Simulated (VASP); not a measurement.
GaN (space group F-43m): the band gap from VASP (plane waves, PAW) at several levels of theory. Gaps are without spin-orbit coupling. Each level names its cell: its own relaxed one, PBE's, or the starting one. A gap is the smallest over the k-mesh and a band path; hybrids may have named points in place of the path, and GW has the mesh alone.  mBJ is a potential without an energy functional, so only the levels count.

```csv
level,band gap (eV)
PBEsol (own cell),1.73
r2SCAN (starting cell),2.12
mBJ (TB09) (PBE cell),2.70
HSE06 (PBE cell),2.79
```

The cell of the PBEsol (own cell) run:

```xyz
2
Lattice="0.0000 2.2480 2.2480 2.2480 0.0000 2.2480 2.2480 2.2480 0.0000" Properties=species:S:1:pos:R:3 pbc="T T T"
Ga     0.0000     0.0000     0.0000
N      3.3720     3.3720     3.3720
```

Only levels that ran to the end are used. Left out are those held back, those with too coarse a band path, GW runs whose mesh misses a band edge, hybrids' fits of cells that aren't cubic and levels without matching references; a question may draw on a part of the rest.

The structure comes from a computed database's GaN entry (F-43m); how it stands against other phases isn't given here.
